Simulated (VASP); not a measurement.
# C₂H₂: training a force field on the fly

C₂H₂, molecule in box, 4 atoms in the cell. PBE, machine-learned force field trained on the fly; PAW potentials C, H (PBE set).

## Input

INCAR.step1:
```
PREC = Normal ; ENCUT = 400
EDIFF = 1E-5 ; LREAL = F
ALGO = Fast ; NELMIN = 4
NELM = 100 ; ISYM = 0
ISMEAR = 0 ; SIGMA = 0.05
LWAVE = F ; LCHARG = F
IBRION = 0 ; ISIF = 2
TEBEG = 300 ; POTIM = 0.7
RANDOM_SEED = 438025 0 0 ; MDALGO = 1
ANDERSEN_PROB = 0.1 ; NSW = 160
ML_LMLFF = T ; ML_MODE = train
ML_CTIFOR = 1E-6 ; ML_WTSIF = 1E-10
ML_NMDINT = 1 ; ML_ICRITERIA = 0
```

INCAR.step2:
```
PREC = Normal ; ENCUT = 400
EDIFF = 1E-5 ; LREAL = F
ALGO = Fast ; NELMIN = 4
NELM = 100 ; ISYM = 0
ISMEAR = 0 ; SIGMA = 0.05
LWAVE = F ; LCHARG = F
IBRION = 0 ; ISIF = 2
TEBEG = 180 ; POTIM = 0.7
RANDOM_SEED = 892505 0 0 ; MDALGO = 3
LANGEVIN_GAMMA = 10 10 ; NSW = 2000
TEEND = 375 ; ML_LMLFF = T
ML_MODE = train ; ML_CTIFOR = 0.02
ML_WTSIF = 1E-10 ; ML_NMDINT = 2
```

INCAR.step3:
```
PREC = Normal ; ENCUT = 400
EDIFF = 1E-5 ; LREAL = F
ALGO = Fast ; NELMIN = 4
NELM = 100 ; ISYM = 0
ISMEAR = 0 ; SIGMA = 0.05
LWAVE = F ; LCHARG = F
ML_LMLFF = T ; ML_MODE = refit
```

INCAR.step4:
```
PREC = Normal ; ENCUT = 400
ISYM = 0 ; ISMEAR = 0
SIGMA = 0.05 ; LWAVE = F
LCHARG = F ; ML_LMLFF = T
ML_MODE = run ; NWRITE = 2
IBRION = -1 ; NSW = 0
```

INCAR.step5:
```
PREC = Normal ; ENCUT = 400
EDIFF = 1E-5 ; LREAL = F
ALGO = Fast ; NELMIN = 4
NELM = 100 ; ISYM = 0
ISMEAR = 0 ; SIGMA = 0.05
LWAVE = F ; LCHARG = F
```

INCAR.step6:
```
PREC = Normal ; ENCUT = 400
ISYM = 0 ; ISMEAR = 0
SIGMA = 0.05 ; LWAVE = F
LCHARG = F ; ML_LMLFF = T
ML_MODE = run ; NWRITE = 0
IBRION = 2 ; NSW = 300
EDIFFG = -2E-4 ; ISIF = 2
```

KPOINTS:
```
k-points
0
Gamma
  1 1 1
```

POSCAR.step1:
```
HC
1.0
    8.0000000000      0.0000000000      0.0000000000
    0.0000000000      9.5000000000      0.0000000000
    0.0000000000      0.0000000000      8.0000000000
C H
2 2
Direct
    0.5194375000      0.4429368400      0.5250500000
    0.4805625000      0.5570631500      0.4749500000
    0.5540250000      0.3414210500      0.5696125000
    0.4459750000      0.6585789500      0.4303875000
```

Commands (each step's output is kept before the next begins):
```
cat potpaw_PBE.64/C/POTCAR potpaw_PBE.64/H/POTCAR > POTCAR
cp INCAR.step1 INCAR
cp POSCAR.step1 POSCAR
mpirun -np 4 vasp_gam > vasp.out
cp ML_ABN ../ML_AB
cp CONTCAR POSCAR
cp ../ML_AB ML_AB
cp INCAR.step2 INCAR
mpirun -np 4 vasp_gam > vasp.out
cp ML_ABN ../ML_AB
cp CONTCAR POSCAR
cp ../ML_AB ML_AB
cp INCAR.step3 INCAR
mpirun -np 4 vasp_gam > vasp.out
cp ML_FFN ../ML_FF
cp ../ML_FF ML_FF
rm ML_AB
cp INCAR.step4 INCAR
mpirun -np 4 vasp_gam > vasp.out
cp INCAR.step5 INCAR
mpirun -np 4 vasp_gam > vasp.out
cp INCAR.step6 INCAR
mpirun -np 4 vasp_gam > vasp.out
cp CONTCAR ../POSCAR.min
cp CONTCAR POSCAR
cp INCAR.step5 INCAR
mpirun -np 4 vasp_gam > vasp.out
cp INCAR.step4 INCAR
mpirun -np 4 vasp_gam > vasp.out
```

## Result

- Force error of the fit (eV/Å): 0.017
- Energy error of the fit (eV/atom): 0.0007

The training runs are MD at 180 to 375 K, 1.5 ps in all.

Between the relaxed minimum and a frame of the training run, the force field gives 0.285 eV and DFT 0.240 eV.

So the force field is off by 0.05 eV there.

ML_LOGFILE.step1:
```
# STATUS This line describes the overall status of each step.
# STATUS
# STATUS nstep ..... MD time step or input structure counter
# STATUS state ..... One-word description of step action
# STATUS             - "accurate"  (1) : Errors are low, force field is used
# STATUS             - "threshold" (2) : Errors exceeded threshold, structure is sampled from ab initio
# STATUS             - "learning"  (3) : Stored configurations are used for training force field
# STATUS             - "critical"  (4) : Errors are high, ab initio sampling and learning is enforced
# STATUS             - "predict"   (5) : Force field is used in prediction mode only, no error checking
# STATUS             - "predfast"  (6) : Prediction mode only, no error checking, no error estimates
# STATUS             - "interval"  (7) : Errors exceeded threshold, but too close to last sampling (ML_NMDINT)
# STATUS is ........ Integer representation of above one-word description (integer in parenthesis)
# STATUS doabin .... Perform ab initio calculation (T/F)
# STATUS iff ....... Force field available (T/F, False after startup hints to possible convergence problems)
[... 34 lines left out ...]
BEEF                  157   4.39159111E-06   2.85390986E-03   1.30458983E-03   1.00000000E-06   3.70074862E-02   1.86981335E-02
BEEF                  158   4.46182412E-06   2.41320001E-03   1.19075606E-03   1.00000000E-06   3.80562662E-02   1.89456339E-02
BEEF                  159   5.53812495E-06   2.61788225E-03   1.34553113E-03   1.00000000E-06   3.90219031E-02   1.90366683E-02
BEEF                  160   6.48749084E-06   3.01933565E-03   1.61062415E-03   1.00000000E-06   4.02650648E-02   1.94128872E-02
ERR                   157   9.69685258E-05   1.56811203E-02   7.88892547E-01
ERR                   158   9.58650462E-05   1.55946316E-02   8.00983633E-01
ERR                   159   9.65520004E-05   1.55359726E-02   8.07169969E-01
ERR                   160   9.10330451E-05   1.51627253E-02   8.21985170E-01
```

ML_LOGFILE.step2:
```
# STATUS This line describes the overall status of each step.
# STATUS
# STATUS nstep ..... MD time step or input structure counter
# STATUS state ..... One-word description of step action
# STATUS             - "accurate"  (1) : Errors are low, force field is used
# STATUS             - "threshold" (2) : Errors exceeded threshold, structure is sampled from ab initio
# STATUS             - "learning"  (3) : Stored configurations are used for training force field
# STATUS             - "critical"  (4) : Errors are high, ab initio sampling and learning is enforced
# STATUS             - "predict"   (5) : Force field is used in prediction mode only, no error checking
# STATUS             - "predfast"  (6) : Prediction mode only, no error checking, no error estimates
# STATUS             - "interval"  (7) : Errors exceeded threshold, but too close to last sampling (ML_NMDINT)
# STATUS is ........ Integer representation of above one-word description (integer in parenthesis)
# STATUS doabin .... Perform ab initio calculation (T/F)
# STATUS iff ....... Force field available (T/F, False after startup hints to possible convergence problems)
[... 32 lines left out ...]
SPRSC                1924       169       169 C         41        38 H         46        44
BEEF                 1997   1.50984869E-04   1.00864574E-02   5.46909939E-03   2.00000000E-02   7.09345710E-02   3.92056424E-02
BEEF                 1998   1.51946134E-04   1.00720818E-02   5.48397271E-03   2.00000000E-02   7.07878378E-02   3.95692491E-02
BEEF                 1999   1.50180101E-04   9.27439769E-03   5.21529798E-03   2.00000000E-02   6.76327131E-02   3.82708511E-02
BEEF                 2000   1.46794320E-04   8.99313546E-03   4.91133460E-03   2.00000000E-02   6.36760873E-02   3.64138772E-02
ERR                     0   9.08849189E-05   1.51296696E-02   8.23028057E-01
ERR                  1301   8.50145969E-05   1.43580916E-02   7.95902763E-01
ERR                  1924   1.07030545E-04   1.56042436E-02   7.68409591E-01
```

ML_LOGFILE.step3:
```
# STATUS This line describes the overall status of each step.
# STATUS
# STATUS nstep ..... MD time step or input structure counter
# STATUS state ..... One-word description of step action
# STATUS             - "accurate"  (1) : Errors are low, force field is used
# STATUS             - "threshold" (2) : Errors exceeded threshold, structure is sampled from ab initio
# STATUS             - "learning"  (3) : Stored configurations are used for training force field
# STATUS             - "critical"  (4) : Errors are high, ab initio sampling and learning is enforced
# STATUS             - "predict"   (5) : Force field is used in prediction mode only, no error checking
# STATUS             - "predfast"  (6) : Prediction mode only, no error checking, no error estimates
# STATUS             - "interval"  (7) : Errors exceeded threshold, but too close to last sampling (ML_NMDINT)
# STATUS is ........ Integer representation of above one-word description (integer in parenthesis)
# STATUS doabin .... Perform ab initio calculation (T/F)
# STATUS iff ....... Force field available (T/F, False after startup hints to possible convergence problems)
[... 19 lines left out ...]
# BEEF bee_max_stress ... Bayesian error estimate of stresses (max) (kB)
# BEEF bee_ave_stress ... Bayesian error estimate of stresses (average) (kB)
# BEEF              nstep       bee_energy    bee_max_force    bee_ave_force        threshold   bee_max_stress   bee_ave_stress
# BEEF                  2                3                4                5                6                7                8
# SPRSC This line shows the results of sparsification regarding the number
# SPRSC of reference structures and local reference configurations.
# SPRSC
STATUS                  0  learning  3      T      F         0         0
STATUS                  1  accurate  1      F      T         1         1
SPRSC                   0       169       169 C         38        38 H         44        44
ERR                     0   6.90724397E-04   1.67904480E-02   2.60247013E-01
```

Limits: the nuclei move classically; the refit leaves out ML_WTSIF, which the training sets, so it also fits the stress of the vacuum and its force errors grow; set it there too.

VASP 6.6.1 took 479 s on 4 cores (AMD EPYC 7R43 (Zen 3)), a shared host.
